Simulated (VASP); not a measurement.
Calculation: PBE GGA, VASP's PBE PAW potentials (set 64) (plane waves; VASP).

The input files of a VASP run:

### INCAR
```
SYSTEM = CsBr
PREC = Accurate; ENCUT = 480; LREAL = .FALSE.
LASPH = .TRUE.
EDIFF = 1E-7; NELM = 100; ALGO = Normal
LMAXMIX = 4
ISMEAR = 0; SIGMA = 0.05
GGA = PE
ISIF = 2
LWAVE = .FALSE.; LCHARG = .FALSE.
```

**KPOINTS**
```
Automatic mesh
0
Gamma
6 6 6
0 0 0
```

POSCAR:
```
CsBr
1
    4.3864558785     0.0000000000     0.0000000000
    0.0000000000     4.3864558785     0.0219322794
    0.0000000000     0.0219322794     4.3864558785
Cs Br
1 1
Direct
  0.0000000000   0.0000000000   0.0000000000
  0.5000000000   0.5000000000   0.5000000000
```

POTCAR, in this order: Cs_sv Br (PBE.64 set). Program: vasp_std.

**Question.** Predict the energy per atom (σ→0).

**Answer.** 
```yaml
energy per atom (σ→0): -3.012 eV/atom
```

**OSZICAR**
```
...
DAV:   7    -0.602070585155E+01    0.40790E-01   -0.18465E-01  1548   0.219E+00    0.593E-01
DAV:   8    -0.602358071597E+01   -0.28749E-02   -0.12657E-02  1436   0.802E-01    0.959E-02
DAV:   9    -0.602403809189E+01   -0.45738E-03   -0.24048E-03  1508   0.300E-01    0.802E-02
DAV:  10    -0.602408884708E+01   -0.50755E-04   -0.16359E-04  1476   0.104E-01    0.115E-02
DAV:  11    -0.602409476006E+01   -0.59130E-05   -0.33929E-05  1532   0.363E-02    0.469E-03
DAV:  12    -0.602409474498E+01    0.15076E-07   -0.73565E-06  1516   0.169E-02    0.121E-03
DAV:  13    -0.602409475164E+01   -0.66555E-08   -0.18643E-07  1456   0.340E-03
   1 F= -.60240948E+01 E0= -.60240948E+01  d E =-.930628E-18
```

The compound is CsBr in the CsCl type structure. This cell was strained or had an atom moved on purpose.
